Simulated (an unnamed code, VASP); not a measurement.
**SnSe2: VASP beside the unnamed code**

Aim: how closely do two programs agree when they are given the same cell, functional and k mesh? The cell is taken from a series of runs on this material, whose earlier steps may have relaxed, scaled, displaced or heated it; both programs get it as it stands.

Main program and level: unnamed code; plane waves, with VASP 6.6.1 beside it; PBE.

## (1) Set-up

The cell holds 3 atoms: 1 Sn and 2 Se. Its edges and angles: a = 3.794 Å, b = 3.709 Å, c = 30.460 Å, α = 90.0°, β = 90.0°, γ = 120.8°. Vacuum lies along c.

As a file:

```xyz
3
Lattice="3.7942 0.0000 0.0000 -1.8971 3.1873 0.0000 0.0000 0.0000 30.4600" Properties=species:S:1:pos:R:3
Sn    0.0000    2.1154   10.0000
Se    1.8971    1.0672   11.7337
Se    1.8971    1.0672    8.2663
```

## (2) VASP: zone-centre phonons, PBE, pair 1

Second derivatives magnify differences that forces hide, and they need a tight electronic threshold.

Lines of VASP's logs that name or quote its potential files are left out.

INCAR reads:

```
SYSTEM = SnSe2
PREC = Accurate
ENCUT = 500
EDIFF = 1E-08
NELM = 120
ISMEAR = 0
SIGMA = 0.1
LREAL = .FALSE.
ALGO = Normal
GGA = PE
NBANDS = 19
LORBIT = 11
LWAVE = .FALSE.
LCHARG = .FALSE.
ISIF = 2
IBRION = 8
LASPH = .TRUE.
GGA_COMPAT = .FALSE.
NELMDL = -8
KPAR = 2
```

POSCAR reads:

```
SnSe2
1.0
    3.7941948910      0.0000000000      0.0000000000
   -1.8970974455      3.1872930877      0.0000000000
    0.0000000000      0.0000000000     30.4600000000
Sn Se
1 2
Direct
    0.3318468845      0.6636937690      0.3282994091
    0.6674098910      0.3348197821      0.3852160303
    0.6674098910      0.3348197821      0.2713827879
```

KPOINTS reads:

```
Automatic mesh
0
Gamma
12 12 1
0 0 0
```

PAW data sets: Sn_d and Se (PBE family, release 64).

Command:

```console
> mpirun -np 2 vasp_std
```

Numbers of over 12 decimals in the logs are rounded to 6 here.

What it wrote:

```text
[banner, memory and clock lines left out]
running    2 mpi-ranks, on    1 nodes
 distrk:  each k-point on    1 cores,    2 groups
 distr:  one band on    1 cores,    1 groups

 POSCAR found type information on POSCAR SnSe
 POSCAR found :  2 types and       3 ions
 LDA part: xc-table for (Slater+PW92), standard interpolation
 POSCAR, INCAR and KPOINTS ok, starting setup
 FFT: planning ... GRIDC
 FFT: planning ... GRID_SOFT
 FFT: planning ... GRID
 WAVECAR not read
 entering main loop
       N       E                     dE             d eps       ncg     rms          rms(c)
DAV:   1     0.175450051442E+03    0.17545E+03   -0.10251E+04  1978   0.990E+02
DAV:   2     0.900941834951E+01   -0.16644E+03   -0.16252E+03  2230   0.217E+02
DAV:   3    -0.108650752195E+02   -0.19874E+02   -0.19708E+02  2109   0.863E+01
DAV:   4    -0.114030149798E+02   -0.53794E+00   -0.53695E+00  2169   0.173E+01
DAV:   5    -0.114151975573E+02   -0.12183E-01   -0.12182E-01  2370   0.270E+00
DAV:   6    -0.114154098949E+02   -0.21234E-03   -0.21234E-03  2205   0.289E-01
DAV:   7    -0.114154206660E+02   -0.10771E-04   -0.10771E-04  2484   0.537E-02
DAV:   8    -0.114154207515E+02   -0.85447E-07   -0.85505E-07  2331   0.517E-03    0.470E+00
DAV:   9    -0.110774041621E+02    0.33802E+00   -0.79619E-01  2386   0.852E+00    0.302E+00
DAV:  10    -0.110530546713E+02    0.24349E-01   -0.23475E-01  1835   0.283E+00    0.591E-01
DAV:  11    -0.110508170183E+02    0.22377E-02   -0.22945E-02  2063   0.137E+00    0.305E-01
DAV:  12    -0.110510509897E+02   -0.23397E-03   -0.21486E-03  1810   0.313E-01    0.757E-02
DAV:  13    -0.110510911401E+02   -0.40150E-04   -0.18622E-04  2207   0.104E-01    0.390E-02
DAV:  14    -0.110511457218E+02   -0.54582E-04   -0.76813E-05  1723   0.480E-02    0.111E-02
[...]
DAV:  21    -0.110512465387E+02   -0.16192E-05   -0.18604E-08  1851   0.838E-04    0.616E-04
DAV:  22    -0.110512480859E+02   -0.15472E-05   -0.16049E-08  1683   0.635E-04    0.266E-04
DAV:  23    -0.110512492709E+02   -0.11850E-05   -0.23495E-08  1710   0.402E-04    0.309E-04
DAV:  24    -0.110512495777E+02   -0.30680E-06   -0.17120E-09  1745   0.211E-04    0.146E-04
DAV:  25    -0.110512499409E+02   -0.36321E-06   -0.19705E-09  1459   0.165E-04    0.748E-05
DAV:  26    -0.110512500774E+02   -0.13648E-06    0.54624E-10  1757   0.985E-05    0.603E-05
DAV:  27    -0.110512501438E+02   -0.66435E-07    0.10476E-09  1524   0.687E-05    0.386E-05
DAV:  28    -0.110512501514E+02   -0.75652E-08    0.17016E-09  1535   0.355E-05
   1 F= -.11051250E+02 E0= -.11049154E+02  d E =-.419246E-02
 Linear response reoptimize wavefunctions to high precision
DAV:   1    -0.110512501564E+02   -0.50391E-08    0.17166E-09  1650   0.230E-05
DAV:   2    -0.110512501564E+02   -0.34561E-10    0.17364E-09  1265   0.969E-06
DAV:   3    -0.110512501564E+02    0.29104E-10    0.17328E-09  1051   0.583E-06
 Linear response DOF=           6
 Linear response progress:
  Degree of freedom:   1/  6
       N       E                     dE             d eps       ncg     rms          rms(c)
RMM:   1    -0.207716217833E+00   -0.20772E+00    0.80619E-01  3311   0.137E+01
RMM:   2    -0.212888589901E+00   -0.51724E-02   -0.14814E-02  4965   0.942E-01    0.693E-02
RMM:   3    -0.212778449871E+00    0.11014E-03   -0.13878E-03  5267   0.249E-01    0.361E-02
RMM:   4    -0.212510416859E+00    0.26803E-03   -0.12271E-04  5492   0.845E-02    0.189E-02
RMM:   5    -0.212359844869E+00    0.15057E-03   -0.22759E-05  5375   0.341E-02    0.424E-03
RMM:   6    -0.212351327818E+00    0.85171E-05   -0.30654E-06  5916   0.134E-02    0.212E-03
RMM:   7    -0.212359237626E+00   -0.79098E-05   -0.55678E-07  5833   0.535E-03    0.291E-04
RMM:   8    -0.212358790969E+00    0.44666E-06   -0.23858E-07  6095   0.225E-03    0.163E-04
RMM:   9    -0.212359879380E+00   -0.10884E-05   -0.28783E-08  5897   0.997E-04    0.238E-05
RMM:  10    -0.212359945380E+00   -0.65999E-07   -0.26490E-08  6213   0.422E-04    0.130E-05
RMM:  11    -0.212359966991E+00   -0.21611E-07   -0.16054E-08  6187   0.191E-04    0.911E-06
RMM:  12    -0.212359976477E+00   -0.94864E-08   -0.10490E-09  6125   0.921E-05    0.111E-06
 first order change of Fermi-energy   0.83901E-04
 force on displaced ion       1 direction 1 :  -4.477  -0.001   0.000
 Linear response progress:
  Degree of freedom:   2/  6
       N       E                     dE             d eps       ncg     rms          rms(c)
RMM:   1    -0.207211607659E+00   -0.20721E+00    0.83039E-01  1916   0.138E+01
RMM:   2    -0.212377518508E+00   -0.51659E-02   -0.15067E-02  2897   0.954E-01    0.690E-02
RMM:   3    -0.212284214277E+00    0.93304E-04   -0.13662E-03  3105   0.243E-01    0.358E-02
RMM:   4    -0.212016807178E+00    0.26741E-03   -0.11710E-04  3201   0.805E-02    0.188E-02
RMM:   5    -0.211868167237E+00    0.14864E-03   -0.21739E-05  3185   0.331E-02    0.415E-03
RMM:   6    -0.211858155606E+00    0.10012E-04   -0.26684E-06  3541   0.128E-02    0.205E-03
RMM:   7    -0.211866354418E+00   -0.81988E-05   -0.48681E-07  3382   0.521E-03    0.519E-04
RMM:   8    -0.211865249183E+00    0.11052E-05   -0.79621E-08  3522   0.217E-03    0.190E-04
RMM:   9    -0.211866353737E+00   -0.11046E-05   -0.18908E-08  3376   0.967E-04    0.266E-05
RMM:  10    -0.211866579961E+00   -0.22622E-06   -0.54665E-08  3576   0.434E-04    0.143E-05
[...]
RMM:   3    -0.241876254888E+00    0.82807E-03   -0.19000E-03  3206   0.288E-01    0.790E-02
RMM:   4    -0.241372961987E+00    0.50329E-03   -0.26089E-04  3204   0.109E-01    0.432E-02
RMM:   5    -0.240852249807E+00    0.52071E-03   -0.10579E-04  3148   0.746E-02    0.129E-02
RMM:   6    -0.240805409613E+00    0.46840E-04   -0.27972E-05  3400   0.272E-02    0.683E-03
RMM:   7    -0.240862847843E+00   -0.57438E-04   -0.10526E-05  3233   0.114E-02    0.212E-03
RMM:   8    -0.240862087633E+00    0.76021E-06   -0.14205E-06  3290   0.424E-03    0.102E-03
RMM:   9    -0.240869547924E+00   -0.74603E-05   -0.73416E-07  3215   0.191E-03    0.195E-04
RMM:  10    -0.240869787150E+00   -0.23923E-06   -0.61482E-07  3425   0.893E-04    0.162E-04
RMM:  11    -0.240871129230E+00   -0.13421E-05   -0.15732E-07  3235   0.680E-04    0.119E-04
RMM:  12    -0.240870665400E+00    0.46383E-06    0.66940E-08  3332   0.302E-04    0.872E-05
RMM:  13    -0.240869706267E+00    0.95913E-06   -0.10631E-08  3285   0.285E-04    0.260E-05
RMM:  14    -0.240869825120E+00   -0.11885E-06    0.85706E-08  3477   0.764E-05    0.230E-05
RMM:  15    -0.240869900404E+00   -0.75284E-07    0.93040E-09  3227   0.518E-05    0.552E-06
RMM:  16    -0.240869877134E+00    0.23270E-07    0.28568E-08  3359   0.215E-05    0.666E-06
RMM:  17    -0.240869940700E+00   -0.63566E-07    0.39436E-09  3089   0.254E-05    0.287E-06
RMM:  18    -0.240869931677E+00    0.90224E-08   -0.11989E-09  3228   0.866E-06    0.144E-06
 first order change of Fermi-energy  -0.26151E-03
 force on displaced ion       1 direction 3 :   0.000   0.015 -13.369
 Linear response progress:
  Degree of freedom:   4/  6
       N       E                     dE             d eps       ncg     rms          rms(c)
RMM:   1    -0.780561491430E-01   -0.78056E-01    0.58512E-02  6443   0.135E+00
RMM:   2    -0.779586055670E-01    0.97544E-04   -0.25028E-03  4768   0.285E-01    0.938E-02
RMM:   3    -0.782221695808E-01   -0.26356E-03   -0.20676E-04  5336   0.852E-02    0.490E-02
RMM:   4    -0.786019475611E-01   -0.37978E-03   -0.72724E-05  5396   0.489E-02    0.764E-03
RMM:   5    -0.786293573931E-01   -0.27410E-04   -0.59906E-06  5722   0.157E-02    0.335E-03
RMM:   6    -0.786256676487E-01    0.36897E-05   -0.53927E-07  5781   0.406E-03    0.148E-03
RMM:   7    -0.786314593625E-01   -0.57917E-05   -0.15825E-07  5681   0.148E-03    0.389E-04
RMM:   8    -0.786337036164E-01   -0.22443E-05   -0.10448E-07  5885   0.509E-04    0.101E-04
RMM:   9    -0.786336561731E-01    0.47443E-07    0.17419E-07  6051   0.175E-04    0.278E-05
RMM:  10    -0.786335739444E-01    0.82229E-07    0.16381E-08  6046   0.598E-05    0.103E-05
RMM:  11    -0.786336268761E-01   -0.52932E-07   -0.26222E-08  6099   0.213E-05    0.396E-06
RMM:  12    -0.786336596620E-01   -0.32786E-07   -0.39309E-09  5816   0.996E-06    0.177E-06
RMM:  13    -0.786336607169E-01   -0.10549E-08    0.12372E-09  5269   0.311E-06    0.601E-07
 first order change of Fermi-energy  -0.67682E-04
 force on displaced ion       2 direction 1 :  -0.170  -0.002   0.001
 Linear response progress:
  Degree of freedom:   5/  6
       N       E                     dE             d eps       ncg     rms          rms(c)
RMM:   1    -0.774323635252E-01   -0.77432E-01    0.57549E-02  3711   0.135E+00
RMM:   2    -0.773641831510E-01    0.68180E-04   -0.25496E-03  2773   0.287E-01    0.913E-02
RMM:   3    -0.776289915111E-01   -0.26481E-03   -0.19492E-04  3106   0.838E-02    0.482E-02
RMM:   4    -0.780061722479E-01   -0.37718E-03   -0.69043E-05  3155   0.481E-02    0.775E-03
RMM:   5    -0.780281777144E-01   -0.22005E-04   -0.54871E-06  3381   0.154E-02    0.461E-03
RMM:   6    -0.780325914038E-01   -0.44137E-05   -0.78234E-07  3222   0.563E-03    0.141E-03
RMM:   7    -0.780346954236E-01   -0.21040E-05   -0.76622E-08  3416   0.161E-03    0.592E-04
RMM:   8    -0.780403591087E-01   -0.56637E-05   -0.36005E-08  3247   0.783E-04    0.149E-04
RMM:   9    -0.780407537338E-01   -0.39463E-06   -0.14319E-08  3405   0.262E-04    0.371E-05
RMM:  10    -0.780405281035E-01    0.22563E-06    0.50085E-08  3446   0.980E-05    0.940E-06
RMM:  11    -0.780406166016E-01   -0.88498E-07   -0.99470E-08  3657   0.356E-05    0.763E-06
RMM:  12    -0.780406421109E-01   -0.25509E-07    0.64698E-08  3407   0.245E-05    0.306E-06
RMM:  13    -0.780406580135E-01   -0.15903E-07    0.48997E-08  3569   0.114E-05    0.276E-06
RMM:  14    -0.780406532617E-01    0.47517E-08   -0.10050E-10  3136   0.166E-05    0.134E-06
 first order change of Fermi-energy   0.35941E-01
 force on displaced ion       2 direction 2 :  -0.000  -0.334  -0.041
 Linear response progress:
  Degree of freedom:   6/  6
       N       E                     dE             d eps       ncg     rms          rms(c)
RMM:   1    -0.118415135585E+00   -0.11842E+00    0.58095E-02  3584   0.147E+00
RMM:   2    -0.115888612442E+00    0.25265E-02   -0.32792E-03  2969   0.285E-01    0.985E-02
RMM:   3    -0.115730951987E+00    0.15766E-03   -0.31396E-04  3173   0.958E-02    0.491E-02
RMM:   4    -0.115684486483E+00    0.46466E-04   -0.78750E-05  3172   0.430E-02    0.292E-02
RMM:   5    -0.115697927044E+00   -0.13441E-04   -0.25339E-05  3163   0.274E-02    0.853E-03
RMM:   6    -0.115705562323E+00   -0.76353E-05   -0.25527E-06  3338   0.973E-03    0.365E-03
RMM:   7    -0.115707646978E+00   -0.20847E-05   -0.68389E-07  3194   0.433E-03    0.567E-04
RMM:   8    -0.115708792642E+00   -0.11457E-05   -0.87003E-08  3180   0.152E-03    0.362E-04
RMM:   9    -0.115711968726E+00   -0.31761E-05   -0.12321E-07  3102   0.115E-03    0.232E-04
RMM:  10    -0.115712560615E+00   -0.59189E-06   -0.34249E-08  3489   0.405E-04    0.145E-04
RMM:  11    -0.115714556532E+00   -0.19959E-05   -0.40194E-08  3249   0.527E-04    0.778E-05
RMM:  12    -0.115714884586E+00   -0.32805E-06    0.10212E-07  3391   0.207E-04    0.378E-05
RMM:  13    -0.115715116113E+00   -0.23153E-06   -0.15106E-07  3225   0.214E-04    0.228E-05
RMM:  14    -0.115715089900E+00    0.26213E-07    0.31421E-07  3329   0.100E-04    0.104E-05
RMM:  15    -0.115715113789E+00   -0.23889E-07   -0.58647E-08  3299   0.733E-05    0.907E-06
RMM:  16    -0.115715145916E+00   -0.32127E-07    0.11214E-07  3356   0.289E-05    0.321E-06
RMM:  17    -0.115715170482E+00   -0.24566E-07    0.40241E-10  3332   0.260E-05    0.283E-06
RMM:  18    -0.115715166862E+00    0.36208E-08    0.22876E-08  3284   0.180E-05    0.122E-06
 first order change of Fermi-energy   0.14355E+00
 force on displaced ion       2 direction 3 :   0.000  -0.048  -8.998
 Linear response finished
```

From OUTCAR (step 2):

```text
ion  position               nearest neighbor table
   1  0.332  0.664  0.328-   3 2.75   2 2.75   3 2.78   2 2.78   3 2.78   2 2.78
   2  0.667  0.335  0.385-   1 2.75   1 2.78   1 2.78
   3  0.667  0.335  0.271-   1 2.75   1 2.78   1 2.78

  LATTYP: Found a base centered orthorhombic cell.
 ALAT       =     3.7941948910
 B/A-ratio  =     1.6800892834
 C/A-ratio  =     8.0280536122

 Subroutine GETGRP returns: Found  4 space group operations
 (whereof  2 operations were pure point group operations)

The static configuration has the point symmetry C_1h.
 The point group associated with its full space group is C_2v.

 Found     43 irreducible k-points:

   k-points           NKPTS =     43   k-points in BZ     NKDIM =     43   number of bands    NBANDS=     19

   dimension x,y,z NGX =    28 NGY =   28 NGZ =  224
   dimension x,y,z NGXF=    56 NGYF=   56 NGZF=  448

   ENCUT  =  500.0 eV  36.75 Ry    6.06 a.u.   6.92  6.76 55.54*2*pi/ulx,y,z

   NELECT =      26.0000    total number of electrons

 k-points in reciprocal lattice and weights: Automatic mesh
   0.00000000  0.00000000  0.00000000       0.007
   0.08333333 -0.00000000  0.00000000       0.028
   0.16666667  0.00000000  0.00000000       0.028
   0.25000000 -0.00000000  0.00000000       0.028
   0.33333333 -0.00000000  0.00000000       0.028
   0.41666667 -0.00000000  0.00000000       0.028
   0.50000000 -0.00000000  0.00000000       0.014
   0.00000000  0.08333333  0.00000000       0.014
   0.08333333  0.08333333  0.00000000       0.028
[...]
0.16666667  0.41666667  0.00000000       0.014
   0.00000000  0.50000000  0.00000000       0.007

 average (electrostatic) potential at core
       1-110.8053       2 -61.3135       3 -61.3135

  Total        0.5607621      1.6790416      0.0432667      0.0000000      0.0000000      0.0000000
  in kB        2.4390333      7.3029867      0.1881886      0.0000000      0.0000000      0.0000000
  external PRESSURE =       3.3100695 kB  Pullay stress =       0.0000000 kB

  energy-cutoff  :      500.00
  volume of cell :      368.36
      direct lattice vectors                 reciprocal lattice vectors
     3.794194891  0.000000000  0.000000000     0.263560526  0.156872928  0.000000000
    -1.897097446  3.187293088  0.000000000     0.000000000  0.313745857  0.000000000
     0.000000000  0.000000000 30.460000000     0.000000000  0.000000000  0.032829941

 POSITION                                       TOTAL-FORCE (eV/Angst)
 -----------------------------------------------------------------------------------
      0.00000      2.11539     10.00000        -0.000000     -0.001223      0.000000
      1.89710      1.06717     11.73368         0.000000      0.000612      0.016258
      1.89710      1.06717      8.26632         0.000000      0.000612     -0.016258
 -----------------------------------------------------------------------------------
    total drift:                                0.000001     -0.001133      0.000097

 Eigenvectors and eigenvalues of the dynamical matrix
 ----------------------------------------------------

   1 f  =    6.942224 THz    43.619280 2PiTHz  231.567666 cm-1    28.710719 meV
             X         Y         Z           dx          dy          dz
      0.000000  2.115387 10.000000    -0.000000   -0.000000   -0.755721
      1.897097  1.067169 11.733680     0.000000    0.000448    0.463080
      1.897097  1.067169  8.266320     0.000000   -0.000448    0.463080

   2 f  =    5.919364 THz    37.192462 2PiTHz  197.448737 cm-1    24.480512 meV
             X         Y         Z           dx          dy          dz
      0.000000  2.115387 10.000000    -0.000000   -0.016618    0.000000
      1.897097  1.067169 11.733680     0.000000    0.009919    0.706940
      1.897097  1.067169  8.266320     0.000000    0.009919   -0.706940

   3 f  =    4.113439 THz    25.845501 2PiTHz  137.209566 cm-1    17.011810 meV
             X         Y         Z           dx          dy          dz
      0.000000  2.115387 10.000000    -0.000000   -0.756484   -0.000000
      1.897097  1.067169 11.733680     0.000000    0.462201   -0.015377
      1.897097  1.067169  8.266320     0.000000    0.462201    0.015377

   4 f  =    4.003538 THz    25.154972 2PiTHz  133.543658 cm-1    16.557296 meV
             X         Y         Z           dx          dy          dz
      0.000000  2.115387 10.000000    -0.758293    0.000000    0.000000
      1.897097  1.067169 11.733680     0.460973   -0.000000   -0.000000
      1.897097  1.067169  8.266320     0.460973   -0.000000    0.000000

   5 f/i=    0.001656 THz     0.010405 2PiTHz    0.055237 cm-1     0.006849 meV
             X         Y         Z           dx          dy          dz
      0.000000  2.115387 10.000000     0.000000   -0.000000    0.654894
      1.897097  1.067169 11.733680     0.000000    0.000127    0.534375
      1.897097  1.067169  8.266320     0.000000   -0.000127    0.534375

   6 f/i=    0.007136 THz     0.044839 2PiTHz    0.238044 cm-1     0.029514 meV
             X         Y         Z           dx          dy          dz
      0.000000  2.115387 10.000000    -0.000000   -0.653801   -0.000000
      1.897097  1.067169 11.733680    -0.000000   -0.535044   -0.000177
      1.897097  1.067169  8.266320    -0.000000   -0.535044    0.000177

   7 f/i=    0.016743 THz     0.105196 2PiTHz    0.558471 cm-1     0.069242 meV
             X         Y         Z           dx          dy          dz
      0.000000  2.115387 10.000000     0.651914   -0.000000   -0.000000
      1.897097  1.067169 11.733680     0.536194   -0.000000   -0.000000
      1.897097  1.067169  8.266320     0.536194   -0.000000   -0.000000

   8 f/i=    2.274111 THz    14.288660 2PiTHz   75.856171 cm-1     9.404962 meV
             X         Y         Z           dx          dy          dz
      0.000000  2.115387 10.000000    -0.000000   -0.000000    0.000362
      1.897097  1.067169 11.733680     0.000000    0.707107   -0.000389
      1.897097  1.067169  8.266320    -0.000000   -0.707107   -0.000389

   9 f/i=    2.399806 THz    15.078423 2PiTHz   80.048896 cm-1     9.924794 meV
             X         Y         Z           dx          dy          dz
      0.000000  2.115387 10.000000    -0.000000    0.000000    0.000000
      1.897097  1.067169 11.733680     0.707107   -0.000000    0.000000
      1.897097  1.067169  8.266320    -0.707107    0.000000    0.000000

 ELASTIC MODULI CONTR FROM IONIC RELAXATION (kBar)
 Direction    XX          YY          ZZ          XY          YZ          ZX
 --------------------------------------------------------------------------------
 XX          -7.5402     -4.2769    -40.3677     -0.0000     -0.0000     -0.0000
 YY          -4.2769    -17.7929    -57.8545      0.0000      0.0000      0.0000
 ZZ         -40.3677    -57.8545   -295.6375      0.0000     -0.0000      0.0000
 XY          -0.0000      0.0000      0.0000     -1.5747     -0.0000     -0.0000
 YZ          -0.0000      0.0000     -0.0000     -0.0000     -0.0007      0.0000
 ZX          -0.0000      0.0000      0.0000     -0.0000      0.0000      0.0000
 --------------------------------------------------------------------------------
```

[end of part 1 of 2]

[Lines on the potential files, build, host, timing and source positions are cut from VASP's logs without a mark.]

[Logs are printed without paths, hosts, clocks, repeated set-up lines and the standing remarks that a program may print on its own settings, such as how far it seeks lower states.]

[Hosts, paths, dates, database ids (printed as entryN), source tags and the programs' standing remarks are cut or masked in the printed files.]

[VASP runs that did not converge can be left out without a line of their own.]
